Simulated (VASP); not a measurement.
An input for Quantum ESPRESSO's pw.x (written as the equivalent of a VASP run, and not itself run):

```
&CONTROL
  calculation = 'scf'
  pseudo_dir = './pseudo'
  outdir = './out'
  tprnfor = .true.
  tstress = .true.
/
&SYSTEM
  ibrav = 0
  nat = 2
  ntyp = 1
  ecutwfc = 72
  occupations = 'smearing'
  smearing = 'methfessel-paxton'
  degauss = 0.00735
  input_dft = 'pbe'
/
&ELECTRONS
  conv_thr = 7.3e-09
  electron_maxstep = 100
/
ATOMIC_SPECIES
  Sn 118.710 Sn.upf
CELL_PARAMETERS angstrom
    -2.9631241    2.9631241    1.6138803
     2.9631241   -2.9631241    1.6138803
     2.9631241    2.9631241   -1.6138803
ATOMIC_POSITIONS crystal
  Sn   0.2500000  0.7500000  0.5000000
  Sn   1.0232359  0.0232359  1.0000000
K_POINTS automatic
  12 12 12 0 0 0
```

### Question
Write the VASP files for the same calculation (PBE).

### Answer
This is not unique; one that fits is 
### POSCAR
```
Sn
4.4905250
 -0.6598613920   0.6598613920   0.3593967959
  0.6598613920  -0.6598613920   0.3593967959
  0.6598613920   0.6598613920  -0.3593967959
Sn
2
Cartesian
  0.6598613920   0.0000000000   0.1796983979
  0.0000000000   1.3197227839   0.0167018333
```

**INCAR**
```
ALGO=Normal
EDIFF=1E-7
ENCUT=480
GGA=PE
ISIF=2
ISMEAR=1
LASPH=.TRUE.
LCHARG=.FALSE.
LMAXMIX=4
LREAL=.FALSE.
LWAVE=.FALSE.
NELM=100
PREC=Accurate
SIGMA=0.1
SYSTEM=Sn
```

KPOINTS:
```
Automatic mesh
0
Gamma
12 12 12
0 0 0
```

POTCAR, in this order: Sn_d (PBE.64 set). Program: vasp_std.

What does not carry over: the potentials are each code's own (VASP's PAW set, PseudoDojo norm-conserving files in pw.x), so ENCUT and ecutwfc are chosen apart and not converted; conv_thr bounds pw.x's estimated SCF error, while EDIFF bounds the energy change between steps.

The compound is Sn in the beta structure. This cell was strained or had an atom moved on purpose.
